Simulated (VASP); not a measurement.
Here is a VASP 6.6.1 calculation.

File INCAR:

```
SYSTEM = Li4F
ALGO = Normal
EDIFF = 1E-6
ENCUT = 520
GGA = PE
ISIF = 2
ISMEAR = 0
LASPH = .True.
LCHARG = .True.
LELF = .True.
LREAL = .False.
LVHAR = .True.
LWAVE = .False.
NBANDS = 18
NELM = 80
PREC = Accurate
SIGMA = 0.1
```

The input KPOINTS:

```
k-points
0
Gamma
  8 8 8
  0 0 0
```

File POSCAR:

```
Li4F
1.0
    4.9893736079      0.0000000000      0.0000000000
    0.0000000000      4.9893736079      0.0000000000
    0.0000000000      0.0000000000      4.9893736079
Li F
4 1
Direct
    0.0000000000      0.5000000000      0.5000000000
    0.5000000000      0.0000000000      0.5000000000
    0.5000000000      0.5000000000      0.0000000000
    0.5000000000      0.5000000000      0.5000000000
    0.0000000000      0.0000000000      0.0000000000
```

Potentials or basis: VASP PAW PBE potentials, release 64 (Li_sv, F).

Run with:

```console
$ cat potpaw_PBE.64/Li_sv/POTCAR potpaw_PBE.64/F/POTCAR > POTCAR
$ mpirun -np 1 vasp_std > vasp.out
```

Q: Predict the band gap on the k mesh.

A: None (metal or under the smearing width).

Caveat: an odd number of electrons without spin polarisation forces a metal; a magnetic or distorted state may lie lower.

Time and hardware: the PBE single point behind this (5 atoms in its input) took 64 s of wall time on one MPI rank of Intel Xeon Platinum 8488C (Sapphire Rapids). The host was shared, so the time is rough.
